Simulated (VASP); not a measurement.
These are PBEsol GGA with spin-orbit coupling, VASP's PBE PAW potentials (set 64) (plane waves; VASP) values and carry that method's errors.

VASP ran on this input.

**POSCAR**
```
Bi2TeSe2
10.8501950
  0.1970964577   0.1137937152   0.9737576145
 -0.1970964577   0.1137937152   0.9737576145
  0.0000000000  -0.2275874305   0.9737576145
Bi Te Se
2 1 2
direct
  0.4006230000   0.4006230000   0.4006230000
  0.5993770000   0.5993770000   0.5993770000
  0.0000000000   0.0000000000   0.0000000000
  0.7818070000   0.7818070000   0.7818070000
  0.2181930000   0.2181930000   0.2181930000
```

File KPOINTS:
```
Automatic mesh
0
Gamma
4 4 4
0 0 0
```

**INCAR**
```
ALGO  =  Normal
EDIFF  =  1E-6
ENCUT  =  300
GGA  =  PS
GGA_COMPAT  =  F
ISIF  =  2
ISMEAR  =  0
LASPH  =  T
LCHARG  =  F
LMAXMIX  =  4
LNONCOLLINEAR  =  T
LORBIT  =  11
LREAL  =  F
LSORBIT  =  T
LWAVE  =  F
MAGMOM  =  15*0.0
NELM  =  100
PREC  =  Accurate
SIGMA  =  0.01
SYSTEM  =  Bi2TeSe2
```

POTCAR, in this order: Bi_d Te Se (PBE.64 set). Program: vasp_ncl.

Output

File OSZICAR:
```
       N       E                     dE             d eps       ncg     rms          rms(c)
DAV:   1     0.391456903096E+03    0.39146E+03   -0.16840E+04  1528   0.114E+03
DAV:   2     0.215044322376E+02   -0.36995E+03   -0.35981E+03  1632   0.354E+02
DAV:   3    -0.213097969638E+02   -0.42814E+02   -0.41740E+02  1792   0.146E+02
DAV:   4    -0.230901401348E+02   -0.17803E+01   -0.17583E+01  1728   0.326E+01
DAV:   5    -0.231779194956E+02   -0.87779E-01   -0.87658E-01  2112   0.620E+00    0.534E+00
DAV:   6    -0.226347422746E+02    0.54318E+00   -0.11429E+00  1840   0.685E+00    0.363E+00
DAV:   7    -0.226386010071E+02   -0.38587E-02   -0.38589E-01  1656   0.264E+00    0.187E+00
DAV:   8    -0.226406327117E+02   -0.20317E-02   -0.66313E-02  1840   0.142E+00    0.648E-01
DAV:   9    -0.226390154305E+02    0.16173E-02   -0.91952E-03  1736   0.570E-01    0.316E-01
DAV:  10    -0.226390834782E+02   -0.68048E-04   -0.27296E-03  1880   0.225E-01    0.140E-01
DAV:  11    -0.226391822546E+02   -0.98776E-04   -0.34887E-04  1696   0.105E-01    0.439E-02
DAV:  12    -0.226391992647E+02   -0.17010E-04   -0.65170E-05  1760   0.640E-02    0.174E-02
DAV:  13    -0.226392054042E+02   -0.61395E-05   -0.32179E-05  1696   0.252E-02    0.133E-02
DAV:  14    -0.226392065648E+02   -0.11606E-05   -0.39400E-06  1608   0.179E-02    0.557E-03
DAV:  15    -0.226392065579E+02    0.68976E-08   -0.39930E-07   976   0.444E-03
   1 F= -.22639207E+02 E0= -.22639207E+02  d E =-.202321E-21  mag=     0.0000     0.0000    -0.0000
```

**OUTCAR**
```
------------------------ aborting loop because EDIFF is reached ----------------------------------------
  FORCE on cell =-STRESS in cart. coord.  units (eV):
  Direction    XX          YY          ZZ          XY          YZ          ZX
  --------------------------------------------------------------------------------------
  Total       -2.3689829     -2.3689838     -2.3048565      0.0000000      0.0000000      0.0000000
  in kB      -22.6756978    -22.6757067    -22.0618855      0.0000000      0.0000000      0.0000000
  external PRESSURE =     -22.4710967 kB  Pullay stress =       0.0000000 kB
  volume of cell :      167.38
      direct lattice vectors                 reciprocal lattice vectors
     2.138535000  1.234684000 10.565460000     0.233804918  0.134987306  0.031549344
    -2.138535000  1.234684000 10.565460000    -0.233804918  0.134987306  0.031549344
     0.000000000 -2.469368000 10.565460000     0.000000000 -0.269974612  0.031549344
 POSITION                                       TOTAL-FORCE (eV/Angst)
 -----------------------------------------------------------------------------------
      0.00000      0.00000     12.69830         0.000000     -0.000000     -0.069075
      0.00000      0.00000     18.99808         0.000000     -0.000000      0.069075
      0.00000      0.00000      0.00000         0.000000     -0.000000     -0.000000
      0.00000      0.00000     24.78045         0.000000      0.000000     -0.117620
      0.00000      0.00000      6.91593         0.000000     -0.000000      0.117620
 -----------------------------------------------------------------------------------
    total drift:                                0.000000      0.000000     -0.000000
  FREE ENERGIE OF THE ION-ELECTRON SYSTEM (eV)
  ---------------------------------------------------
  free  energy   TOTEN  =       -22.6392065579 eV

  energy  without entropy=      -22.6392065579  energy(sigma->0) =      -22.63920656

 total charge

# of ion       s       p       d       tot
------------------------------------------
    1        1.595   1.088   9.947  12.630
    2        1.595   1.088   9.947  12.630
    3        1.377   1.975   0.020   3.372
    4        1.490   2.233   0.017   3.740
    5        1.490   2.233   0.017   3.740
--------------------------------------------------
tot          7.547   8.617  19.948  36.111

 magnetization (x)

# of ion       s       p       d       tot
------------------------------------------
    1        0.000  -0.000   0.000  -0.000
    2        0.000  -0.000   0.000  -0.000
    3       -0.000   0.000   0.000  -0.000
    4        0.000  -0.000  -0.000  -0.000
    5        0.000  -0.000  -0.000  -0.000
--------------------------------------------------
tot          0.000  -0.000  -0.000  -0.000

 magnetization (y)

# of ion       s       p       d       tot
------------------------------------------
    1        0.000   0.000   0.000   0.000
    2        0.000   0.000   0.000   0.000
    3        0.000   0.000   0.000   0.000
    4       -0.000   0.000   0.000  -0.000
    5       -0.000   0.000   0.000  -0.000
--------------------------------------------------
tot         -0.000   0.000   0.000  -0.000

 magnetization (z)

# of ion       s       p       d       tot
------------------------------------------
    1        0.000   0.000   0.000   0.000
    2        0.000   0.000   0.000   0.000
    3        0.000   0.000   0.000   0.000
    4        0.000   0.000   0.000   0.000
    5        0.000   0.000   0.000   0.000
--------------------------------------------------
tot          0.000   0.000   0.000   0.000

 Ion:    1  E_soc:     -1.3469209

 Ion:    2  E_soc:     -1.3469209

 Ion:    3  E_soc:     -0.1963026

 Ion:    4  E_soc:     -0.0507459

 Ion:    5  E_soc:     -0.0507459
```
(Selected blocks of OUTCAR.)

At this cut-off the stress carries a Pulay error, which pulls relaxed volumes low.

The structure comes from a computed database's Bi2TeSe2 entry (R-3m); how it stands against other phases isn't given here. It is an idealised ordering with Te in the middle of each five-atom layer and Se on the outside, whereas in the real material Se prefers the middle site and Te and Se share the outer ones. The cell was not relaxed at this level. The k-mesh is coarse (spacing up to 0.43 per Å, 2π included), so the numbers may not be converged in it. The run is one of a series of settings (GGA_COMPAT = .FALSE., LNONCOLLINEAR = .TRUE., LSORBIT = .TRUE., MAGMOM = 0.0 0.0 0.0 0.0 0.0 0.0 0.0 0.0 0.0 0.0 0.0 0.0 0.0 0.0 0.0, program vasp_ncl against the base run), some of them coarse on purpose.
